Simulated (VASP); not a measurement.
A cell of Ir (fcc) near equilibrium:

```xyz
1
Lattice="0.0000 1.9361 1.9361 1.9361 0.0000 1.9361 1.9361 1.9361 0.0000" Properties=species:S:1:pos:R:3 pbc="T T T"
Ir     0.0000     0.0000     0.0000
```

Computed with PBE GGA, VASP's PBE PAW potentials (set 64) (plane waves; VASP).

```
run               ΔE (meV/atom)     σxx    σyy    σzz  largest shear component, with its sign (GPa)  largest force (eV/Å)
----------------  -------------  ------  -----  -----  --------------------------------------------  --------------------
as it is                    0.0    0.25   0.25   0.25                                          0.00                 0.000
after one change           36.9  -19.80  -7.92  -7.92                                          0.00                 0.000
```
Stress is in GPa, positive when the cell is compressed.

### Question
Which change was made?
A) uniaxial strain of +4.0 % along x
B) biaxial strain of -2.0 % in the xz plane
C) isotropic strain of +1.0 %
D) uniaxial strain of +2.0 % along x

### Answer
A, uniaxial strain of +4.0 % along x

The crystal is elemental Ir in the fcc structure.
